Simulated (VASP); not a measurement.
Method: LDA (Ceperley-Alder, Perdew-Zunger), VASP's LDA PAW potentials (set 64) (plane waves; VASP).

The input files of a VASP run:

**KPOINTS**
```
Automatic mesh
0
Gamma
6 6 6
0 0 0
```

**INCAR**
```
ISIF = 2   # forces and stress, cell fixed
LREAL = Auto   # projection in real space or not
LMAXMIX = 4   # l cut-off of mixed one-centre charges
LWAVE = .FALSE.
PREC = Accurate
LORBIT = 11
LASPH = .TRUE.   # aspherical one-centre terms
SYSTEM = CoAs3
ENCUT = 400   # plane-wave cut-off (eV)
ALGO = Normal   # blocked Davidson
EDIFF = 1E-7
LEFG = .TRUE.
LCHARG = .TRUE.
NELM = 100
ISMEAR = -5   # tetrahedra, Bloechl
NEDOS = 601   # DOS grid
```

File POSCAR:
```
CoAs3
1
   -4.0472300859     4.0472300859     4.0472300859
    4.0472300859    -4.0472300859     4.0472300859
    4.0472300859     4.0472300859    -4.0472300859
Co As
4 12
Direct
  0.5000000000   0.5000000000   0.5000000000
  0.0000000000   0.0000000000   0.5000000000
  0.0000000000   0.5000000000   0.0000000000
  0.5000000000   0.0000000000   1.0000000000
  0.6596969910   0.1526905619   0.8123875529
  0.3403030090   0.8473094381   0.1876124471
  0.6596969910   0.8473094381   0.5070064291
  0.3403030090   0.1526905619   0.4929935709
  0.8123875529   0.6596969910   0.1526905619
  0.5070064291   0.6596969910   0.8473094381
  0.4929935709   0.3403030090   0.1526905619
  0.1876124471   0.3403030090   0.8473094381
  0.1526905619   0.8123875529   0.6596969910
  0.1526905619   0.4929935709   0.3403030090
  0.8473094381   0.1876124471   0.3403030090
  0.8473094381   0.5070064291   0.6596969910
```

POTCAR, in this order: Co As (LDA.64 set). Program: vasp_std.

For a metal the tetrahedron method with Blöchl corrections gives inexact stress and forces.

Question: What does the run give for the energy per atom (σ→0), band gap (on the k-mesh)?

Answer: 
```yaml
energy per atom (σ→0): -6.468 eV/atom
band gap (on the k-mesh): none (metal, semimetal or under 0.01 eV)
```

OSZICAR:
```
...
DAV:  12    -0.103487981954E+03    0.47278E-03   -0.19966E-03  2895   0.197E-01    0.246E-01
DAV:  13    -0.103487594415E+03    0.38754E-03   -0.12415E-03  3118   0.317E-01    0.246E-02
DAV:  14    -0.103487612719E+03   -0.18304E-04   -0.23731E-04  2725   0.781E-02    0.129E-02
DAV:  15    -0.103487613470E+03   -0.75106E-06   -0.82481E-06  2531   0.230E-02    0.754E-03
DAV:  16    -0.103487613132E+03    0.33781E-06   -0.12747E-06  2895   0.598E-03    0.412E-03
DAV:  17    -0.103487613000E+03    0.13240E-06   -0.60824E-07  2342   0.673E-03    0.665E-04
DAV:  18    -0.103487613006E+03   -0.61864E-08   -0.68926E-08  1316   0.150E-03
   1 F= -.10348761E+03 E0= -.10348761E+03  d E =0.000000E+00
```

The compound is CoAs3 in the sg204 structure. It was relaxed first, from a generated starting cell that was much too small, so the volume change of +22 % says nothing about LDA's error. The run is not spin-polarised, so no magnetic state was tried.
